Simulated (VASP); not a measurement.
Calculation: PBE GGA, VASP's PBE PAW potentials (set 64) (plane waves; VASP 6.6.1).

VASP input:

**POSCAR**
```
YN(100) slab
1
    3.4683187865     0.0000000000     0.0000000000
    0.0000000000     3.4683187865    -0.0000000000
   -0.0000000000    -0.0000000000    24.8865580894
Y N
4 4
Direct
  0.0000000000   0.5000000000   0.3521810000
  0.5000000000   0.0000000000   0.4507270000
  0.0000000000   0.5000000000   0.5492730000
  0.5000000000   0.0000000000   0.6478190000
  0.0000000000   0.5000000000   0.4507270000
  0.5000000000   0.0000000000   0.3521810000
  0.0000000000   0.5000000000   0.6478190000
  0.5000000000   0.0000000000   0.5492730000
```

### KPOINTS
```
kpoints
0
gamma
 6 6 1
```

INCAR:
```
# general
SYSTEM   =  YN(100) slab
PREC     =  Normal
ENCUT    =  450
LREAL    =  .False.
LASPH    =  .True.

# electronic loop
EDIFF    =  1E-5
NELM     =  100
NELMIN   =  4
ALGO     =  Normal
LMAXMIX  =  4

# smearing
ISMEAR   =  0
SIGMA    =  0.05

# functional
GGA      =  PE

# ions
IBRION   =  2
NSW      =  50
ISIF     =  2
EDIFFG   =  -0.03

# output
LWAVE    =  .True.
LCHARG   =  .False.

# other
LDIPOL   =  .True.
IDIPOL   =  3
DIPOL    =  0.5 0.5 0.5
```

POTCAR, in this order: Y_sv N (PBE.64 set). Program: vasp_std.

Output of the run:

**OUTCAR**
```
 ion  position               nearest neighbor table
   1  0.000  0.500  0.352-   5 2.45   6 2.45   6 2.45   6 2.45   6 2.45   2 3.47   2 3.47   2 3.47
                             2 3.47
   2  0.500  0.000  0.451-   6 2.45   8 2.45   5 2.45   5 2.45   5 2.45   5 2.45   3 3.47   3 3.47
                             1 3.47   3 3.47   1 3.47   1 3.47   3 3.47   1 3.47
   3  0.000  0.500  0.549-   5 2.45   7 2.45   8 2.45   8 2.45   8 2.45   8 2.45   4 3.47   4 3.47
                             2 3.47   4 3.47   2 3.47   2 3.47   4 3.47   2 3.47
   4  0.500  0.000  0.648-   8 2.45   7 2.45   7 2.45   7 2.45   7 2.45   3 3.47   3 3.47   3 3.47
                             3 3.47
   5  0.000  0.500  0.451-   1 2.45   3 2.45   2 2.45   2 2.45   2 2.45   2 2.45
   6  0.500  0.000  0.352-   2 2.45   1 2.45   1 2.45   1 2.45   1 2.45
   7  0.000  0.500  0.648-   3 2.45   4 2.45   4 2.45   4 2.45   4 2.45
   8  0.500  0.000  0.549-   2 2.45   4 2.45   3 2.45   3 2.45   3 2.45   3 2.45
  LATTYP: Found a simple tetragonal cell.
 ALAT       =     3.4683187865
 C/A-ratio  =     7.1753952336
 Subroutine PRICEL returns:
 Original cell was already a primitive cell.
 Subroutine GETGRP returns: Found 16 space group operations
The static configuration has the point symmetry D_2d.
 The point group associated with its full space group is D_4h.
The dynamic configuration has the point symmetry D_2d.
 Subroutine INISYM returns: Found 16 space group operations
 Subroutine IBZKPT returns following result:
 Found     10 irreducible k-points:

 Following reciprocal coordinates:
            Coordinates               Weight
  0.000000  0.000000  0.000000      1.000000
  0.166667  0.000000  0.000000      4.000000
  0.333333  0.000000  0.000000      4.000000
  0.500000  0.000000  0.000000      2.000000
  0.166667  0.166667  0.000000      4.000000
  0.333333  0.166667  0.000000      8.000000
  0.500000  0.166667  0.000000      4.000000
  0.333333  0.333333  0.000000      4.000000
  0.500000  0.333333  0.000000      4.000000
  0.500000  0.500000  0.000000      1.000000
   k-points           NKPTS =     10   k-points in BZ     NKDIM =     10   number of bands    NBANDS=     38
   number of dos      NEDOS =    301   number of ions     NIONS =      8
...
```

File OSZICAR:
```
...
DAV:  17    -0.713565349780E+02   -0.67345E-03   -0.57740E-04  1078   0.126E-01    0.157E-01
DAV:  18    -0.713571386197E+02   -0.60364E-03   -0.55264E-04  1060   0.936E-02    0.235E-01
DAV:  19    -0.713574722196E+02   -0.33360E-03   -0.11522E-03  1026   0.173E-01    0.721E-02
DAV:  20    -0.713577008150E+02   -0.22860E-03   -0.47769E-04  1072   0.979E-02    0.365E-02
DAV:  21    -0.713577947113E+02   -0.93896E-04   -0.15187E-04   946   0.574E-02    0.423E-02
DAV:  22    -0.713578247345E+02   -0.30023E-04   -0.52162E-05   728   0.334E-02    0.240E-02
DAV:  23    -0.713578635622E+02   -0.38828E-04   -0.36191E-05   730   0.254E-02    0.347E-02
DAV:  24    -0.713578745628E+02   -0.11001E-04   -0.25611E-05   696   0.243E-02    0.102E-02
DAV:  25    -0.713579179121E+02   -0.43349E-04   -0.33641E-06   530   0.903E-03    0.101E-02
DAV:  26    -0.713579675321E+02   -0.49620E-04   -0.67632E-06   576   0.658E-03    0.122E-02
DAV:  27    -0.713579760926E+02   -0.85605E-05   -0.95382E-07   532   0.394E-03
   1 F= -.71357976E+02 E0= -.71357974E+02  d E =-.713580E+02
       N       E                     dE             d eps       ncg     rms          rms(c)
DAV:   1    -0.713832312164E+02   -0.25264E-01   -0.79648E+00   760   0.145E+01    0.173E+00
DAV:   2    -0.713963505354E+02   -0.13119E-01   -0.17079E-01   868   0.196E+00    0.989E-01
DAV:   3    -0.713938307870E+02    0.25197E-02   -0.18724E-02   878   0.776E-01    0.157E-01
DAV:   4    -0.713939553494E+02   -0.12456E-03   -0.27053E-03   888   0.237E-01    0.112E-01
DAV:   5    -0.713939767463E+02   -0.21397E-04   -0.24467E-04  1116   0.697E-02    0.445E-02
DAV:   6    -0.713939588704E+02    0.17876E-04   -0.80509E-05   832   0.559E-02    0.139E-02
DAV:   7    -0.713939619878E+02   -0.31174E-05   -0.26992E-05   750   0.223E-02
   2 F= -.71393962E+02 E0= -.71393962E+02  d E =-.359859E-01
       N       E                     dE             d eps       ncg     rms          rms(c)
DAV:   1    -0.713722092760E+02    0.21750E-01   -0.32713E+01   760   0.293E+01    0.382E+00
DAV:   2    -0.714303069368E+02   -0.58098E-01   -0.74599E-01   856   0.412E+00    0.215E+00
DAV:   3    -0.714199063933E+02    0.10401E-01   -0.90228E-02   886   0.164E+00    0.430E-01
DAV:   4    -0.714195191013E+02    0.38729E-03   -0.15037E-02   906   0.556E-01    0.252E-01
DAV:   5    -0.714195693039E+02   -0.50203E-04   -0.97783E-04  1058   0.156E-01    0.119E-01
DAV:   6    -0.714195059998E+02    0.63304E-04   -0.39599E-04   992   0.129E-01    0.312E-02
DAV:   7    -0.714195114864E+02   -0.54866E-05   -0.11188E-04   918   0.532E-02    0.188E-02
DAV:   8    -0.714195127592E+02   -0.12728E-05   -0.77713E-06   488   0.159E-02
   3 F= -.71419513E+02 E0= -.71419513E+02  d E =-.615367E-01
       N       E                     dE             d eps       ncg     rms          rms(c)
DAV:   1    -0.714192681815E+02    0.24330E-03   -0.62818E-01   760   0.407E+00    0.548E-01
DAV:   2    -0.714202908345E+02   -0.10227E-02   -0.13430E-02   864   0.552E-01    0.312E-01
DAV:   3    -0.714200941058E+02    0.19673E-03   -0.16188E-03   870   0.228E-01    0.513E-02
DAV:   4    -0.714201042278E+02   -0.10122E-04   -0.22936E-04   872   0.707E-02    0.339E-02
DAV:   5    -0.714201056093E+02   -0.13816E-05   -0.17896E-05   634   0.224E-02
   4 F= -.71420106E+02 E0= -.71420106E+02  d E =-.621295E-01
       N       E                     dE             d eps       ncg     rms          rms(c)
DAV:   1    -0.714162005205E+02    0.39037E-02   -0.48889E+00   760   0.130E+01    0.133E+00
DAV:   2    -0.714291164815E+02   -0.12916E-01   -0.18102E-01   924   0.215E+00    0.823E-01
DAV:   3    -0.714287385615E+02    0.37792E-03   -0.11484E-02   962   0.537E-01    0.390E-01
DAV:   4    -0.714286712584E+02    0.67303E-04   -0.11897E-03   936   0.214E-01    0.123E-01
DAV:   5    -0.714286978778E+02   -0.26619E-04   -0.21525E-04   994   0.741E-02    0.315E-02
DAV:   6    -0.714286945648E+02    0.33130E-05   -0.65132E-05   896   0.373E-02
   5 F= -.71428695E+02 E0= -.71428694E+02  d E =-.858896E-02
       N       E                     dE             d eps       ncg     rms          rms(c)
DAV:   1    -0.714286863904E+02    0.11487E-04   -0.49586E-02   760   0.132E+00    0.139E-01
DAV:   2    -0.714288113803E+02   -0.12499E-03   -0.17950E-03   910   0.214E-01    0.867E-02
DAV:   3    -0.714288094877E+02    0.18926E-05   -0.11685E-04   874   0.538E-02    0.406E-02
DAV:   4    -0.714288111459E+02   -0.16582E-05   -0.10553E-05   518   0.213E-02
   6 F= -.71428811E+02 E0= -.71428811E+02  d E =-.870554E-02
       N       E                     dE             d eps       ncg     rms          rms(c)
DAV:   1    -0.714297690456E+02   -0.95956E-03   -0.74510E-01   760   0.497E+00    0.289E-01
DAV:   2    -0.714317085463E+02   -0.19395E-02   -0.22399E-02   844   0.729E-01    0.284E-01
DAV:   3    -0.714316576770E+02    0.50869E-04   -0.10871E-03  1158   0.151E-01    0.202E-01
DAV:   4    -0.714315782353E+02    0.79442E-04   -0.64967E-04   938   0.189E-01    0.347E-02
DAV:   5    -0.714315836562E+02   -0.54209E-05   -0.16986E-04   882   0.716E-02    0.220E-02
DAV:   6    -0.714315848009E+02   -0.11446E-05   -0.19966E-05   626   0.226E-02
   7 F= -.71431585E+02 E0= -.71431585E+02  d E =-.277365E-02
       N       E                     dE             d eps       ncg     rms          rms(c)
DAV:   1    -0.714194388578E+02    0.12145E-01   -0.67109E+00   760   0.149E+01    0.890E-01
DAV:   2    -0.714371381181E+02   -0.17699E-01   -0.20446E-01   864   0.221E+00    0.872E-01
DAV:   3    -0.714366296295E+02    0.50849E-03   -0.96473E-03  1142   0.455E-01    0.623E-01
DAV:   4    -0.714358752517E+02    0.75438E-03   -0.54427E-03   938   0.543E-01    0.967E-02
DAV:   5    -0.714359400577E+02   -0.64806E-04   -0.13992E-03   892   0.200E-01    0.643E-02
DAV:   6    -0.714359429360E+02   -0.28783E-05   -0.15095E-04   984   0.611E-02    0.349E-02
DAV:   7    -0.714359422822E+02    0.65374E-06   -0.37154E-05   672   0.369E-02
   8 F= -.71435942E+02 E0= -.71435942E+02  d E =-.713114E-02
       N       E                     dE             d eps       ncg     rms          rms(c)
DAV:   1    -0.714351335662E+02    0.80937E-03   -0.37144E-01   760   0.351E+00    0.216E-01
DAV:   2    -0.714361385685E+02   -0.10050E-02   -0.11513E-02   872   0.521E-01    0.215E-01
DAV:   3    -0.714361130310E+02    0.25538E-04   -0.54295E-04  1160   0.106E-01    0.155E-01
DAV:   4    -0.714360760455E+02    0.36986E-04   -0.28643E-04   932   0.124E-01    0.258E-02
DAV:   5    -0.714360852791E+02   -0.92336E-05   -0.74240E-05   840   0.449E-02
   9 F= -.71436085E+02 E0= -.71436085E+02  d E =-.727413E-02
       N       E                     dE             d eps       ncg     rms          rms(c)
DAV:   1    -0.714333209261E+02    0.27551E-02   -0.11416E+00   760   0.608E+00    0.560E-01
DAV:   2    -0.714362950247E+02   -0.29741E-02   -0.35386E-02   868   0.925E-01    0.464E-01
DAV:   3    -0.714361501604E+02    0.14486E-03   -0.19424E-03  1044   0.247E-01    0.239E-01
DAV:   4    -0.714361478119E+02    0.23486E-05   -0.42689E-04   930   0.138E-01    0.428E-02
DAV:   5    -0.714361528768E+02   -0.50650E-05   -0.85218E-05   886   0.467E-02
  10 F= -.71436153E+02 E0= -.71436152E+02  d E =-.675978E-04
       N       E                     dE             d eps       ncg     rms          rms(c)
DAV:   1    -0.714360356959E+02    0.11212E-03   -0.27522E-01   760   0.298E+00    0.282E-01
DAV:   2    -0.714367291180E+02   -0.69342E-03   -0.83906E-03   880   0.450E-01    0.227E-01
DAV:   3    -0.714366892095E+02    0.39908E-04   -0.51794E-04  1034   0.133E-01    0.104E-01
DAV:   4    -0.714366923686E+02   -0.31591E-05   -0.10564E-04   910   0.630E-02    0.236E-02
DAV:   5    -0.714366918844E+02    0.48425E-06   -0.13115E-05   526   0.206E-02
  11 F= -.71436692E+02 E0= -.71436691E+02  d E =-.606605E-03
```

OUTCAR:
```
------------------------ aborting loop because EDIFF is reached ----------------------------------------
  FORCE on cell =-STRESS in cart. coord.  units (eV):
  Direction    XX          YY          ZZ          XY          YZ          ZX
  --------------------------------------------------------------------------------------
  Total       -3.9502171     -3.9502171     -0.4596181      0.0000000      0.0000000      0.0000000
  in kB      -21.1411542    -21.1411542     -2.4598288      0.0000000      0.0000000      0.0000000
  external PRESSURE =     -14.9140457 kB  Pullay stress =       0.0000000 kB
  volume of cell :      299.37
      direct lattice vectors                 reciprocal lattice vectors
     3.468318786  0.000000000  0.000000000     0.288324131  0.000000000  0.000000000
     0.000000000  3.468318786  0.000000000     0.000000000  0.288324131  0.000000000
     0.000000000  0.000000000 24.886558089     0.000000000  0.000000000  0.040182334
 POSITION                                       TOTAL-FORCE (eV/Angst)
 -----------------------------------------------------------------------------------
      0.00000      1.73416      8.82972        -0.000000      0.000000     -0.009658
      1.73416      0.00000     11.21400        -0.000000     -0.000000      0.001360
      3.46832      1.73416     13.67255         0.000000      0.000000     -0.001360
      1.73416      0.00000     16.05684         0.000000      0.000000      0.009658
      3.46832      1.73416     11.18658         0.000000     -0.000000      0.005540
      1.73416      0.00000      8.87140         0.000000      0.000000     -0.000358
      0.00000      1.73416     16.01516         0.000000      0.000000      0.000358
      1.73416      0.00000     13.69998         0.000000      0.000000     -0.005540
 -----------------------------------------------------------------------------------
    total drift:                                0.000000      0.000000     -0.000000
  FREE ENERGIE OF THE ION-ELECTRON SYSTEM (eV)
  ---------------------------------------------------
  free  energy   TOTEN  =       -71.4366918844 eV

  energy  without entropy=      -71.4366908522  energy(sigma->0) =      -71.43669137

 reached required accuracy - stopping structural energy minimisation
```
(Selected blocks of OUTCAR.)

**CONTCAR**
```
YN(100) slab
   1.00000000000000
     3.4683187864999998    0.0000000000000000    0.0000000000000000
     0.0000000000000000    3.4683187864999998    0.0000000000000000
     0.0000000000000000    0.0000000000000000   24.8865580894000011
  Y               N
     4     4
Direct
     0.0000000000000000    0.5000000000000000    0.3547986511203582
     0.5000000000000000    0.0000000000000000    0.4506048962408909
     1.0000000000000000    0.5000000000000000    0.5493951037591092
     0.5000000000000000    0.0000000000000000    0.6452013488796421
     1.0000000000000000    0.5000000000000000    0.4495028159012909
     0.5000000000000000    0.0000000000000000    0.3564734054376806
     0.0000000000000000    0.5000000000000000    0.6435265945623193
     0.5000000000000000    0.0000000000000000    0.5504971840987092
```

At this cut-off the stress carries a Pulay error, which pulls relaxed volumes low.

The cell is a thin slab with vacuum, built from YN (rock salt): (100) face.
